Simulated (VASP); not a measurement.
Calculation: PBEsol GGA, VASP's PBE PAW potentials (set 64) (plane waves; VASP).

VASP input:

### KPOINTS
```
Automatic mesh
0
Gamma
6 6 4
0 0 0
```

**KPOINTS_OPT**
```
k-points along high-symmetry lines
15
Line-mode
Reciprocal
  0.000000   0.000000   0.000000 ! GAMMA
  0.500000   0.500000   0.000000 ! S

  0.000000   0.000000   0.000000 ! GAMMA
  0.000000   0.000000   0.500000 ! Z

  0.000000   0.000000   0.000000 ! GAMMA
  0.500000   0.000000   0.000000 ! X

  0.000000   0.000000   0.000000 ! GAMMA
  0.000000   0.500000   0.000000 ! Y

  0.000000   0.000000   0.000000 ! GAMMA
  0.500000   0.000000   0.500000 ! U

  0.000000   0.000000   0.000000 ! GAMMA
  0.000000   0.500000   0.500000 ! T

  0.500000   0.500000   0.000000 ! S
  0.500000   0.500000   0.500000 ! R

  0.000000   0.000000   0.500000 ! Z
  0.500000   0.500000   0.500000 ! R
```

### POSCAR
```
GaP
1
    3.7697180250     0.0000000000     0.0000000000
    0.0000000000     3.8466510459     0.0000000000
    0.0000000000     0.0000000000     5.4747926949
Ga P
2 2
Direct
  0.0000000000   0.0000000000   0.9985350049
  0.5000000000   0.5000000000   0.4985350049
  0.5000000000   0.0000000000   0.2514649951
  0.0000000000   0.5000000000   0.7514649951
```

**INCAR**
```
SYSTEM = GaP
PREC = Accurate
ENCUT = 400
EDIFF = 1E-6
NELM = 100
ALGO = Normal
LREAL = .FALSE.
LASPH = .TRUE.
ISMEAR = 0
SIGMA = 0.05
GGA = PS
LMAXMIX = 4
LWAVE = .TRUE.
LCHARG = .FALSE.
LORBIT = 11
ISIF = 2
```

POTCAR, in this order: Ga_d P (PBE.64 set). Program: vasp_std.

The run wrote:

### OSZICAR
```
       N       E                     dE             d eps       ncg     rms          rms(c)
DAV:   1     0.209872429773E+03    0.20987E+03   -0.15676E+04  2160   0.210E+03
DAV:   2     0.289777245082E+01   -0.20697E+03   -0.20276E+03  2258   0.420E+02
DAV:   3    -0.196921251021E+02   -0.22590E+02   -0.22243E+02  2502   0.119E+02
DAV:   4    -0.203933823499E+02   -0.70126E+00   -0.70031E+00  2784   0.221E+01
DAV:   5    -0.204061396842E+02   -0.12757E-01   -0.12755E-01  2650   0.269E+00    0.598E+00
DAV:   6    -0.198999293921E+02    0.50621E+00   -0.10189E+00  3048   0.168E+01    0.362E+00
DAV:   7    -0.198224879509E+02    0.77441E-01   -0.40103E-01  2460   0.401E+00    0.138E+00
DAV:   8    -0.198185574831E+02    0.39305E-02   -0.70147E-02  2616   0.386E+00    0.259E-01
DAV:   9    -0.198182145250E+02    0.34296E-03   -0.88150E-03  2606   0.187E+00    0.713E-02
DAV:  10    -0.198182534761E+02   -0.38951E-04   -0.99319E-04  2730   0.338E-01    0.367E-02
DAV:  11    -0.198183151876E+02   -0.61712E-04   -0.21651E-04  2684   0.139E-01    0.240E-02
DAV:  12    -0.198183114309E+02    0.37567E-05   -0.31813E-05  2536   0.506E-02    0.198E-02
DAV:  13    -0.198183115800E+02   -0.14911E-06   -0.64953E-07  1684   0.681E-03
   1 F= -.19818312E+02 E0= -.19818312E+02  d E =-.616591E-12
       N       E                     dE             ncg
       N       E                     dE             ncg
       N       E                     dE             ncg
```

### OUTCAR
```
------------------------ aborting loop because EDIFF is reached ----------------------------------------
  FORCE on cell =-STRESS in cart. coord.  units (eV):
  Direction    XX          YY          ZZ          XY          YZ          ZX
  --------------------------------------------------------------------------------------
  Total        1.3206112     -0.0815679     -0.1066240      0.0000000      0.0000000      0.0000000
  in kB       26.6517799     -1.6461551     -2.1518209      0.0000000      0.0000000      0.0000000
  external PRESSURE =       7.6179346 kB  Pullay stress =       0.0000000 kB
  volume of cell :       79.39
      direct lattice vectors                 reciprocal lattice vectors
     3.769718025  0.000000000  0.000000000     0.265271830  0.000000000  0.000000000
     0.000000000  3.846651046  0.000000000     0.000000000  0.259966394  0.000000000
     0.000000000  0.000000000  5.474792695     0.000000000  0.000000000  0.182655318
  FREE ENERGIE OF THE ION-ELECTRON SYSTEM (eV)
  ---------------------------------------------------
  free  energy   TOTEN  =       -19.8183115800 eV

  energy  without entropy=      -19.8183115800  energy(sigma->0) =      -19.81831158

 total charge

# of ion       s       p       d       tot
------------------------------------------
    1        0.865   0.875  10.016  11.756
    2        0.865   0.875  10.016  11.756
    3        1.016   1.521   0.000   2.537
    4        1.016   1.521   0.000   2.537
--------------------------------------------------
tot          3.764   4.791  20.032  28.587
```
(Selected blocks of OUTCAR.)

The compound is GaP in the zinc blende structure. This cell is a film held at an in-plane strain of -2 % and +0 %.
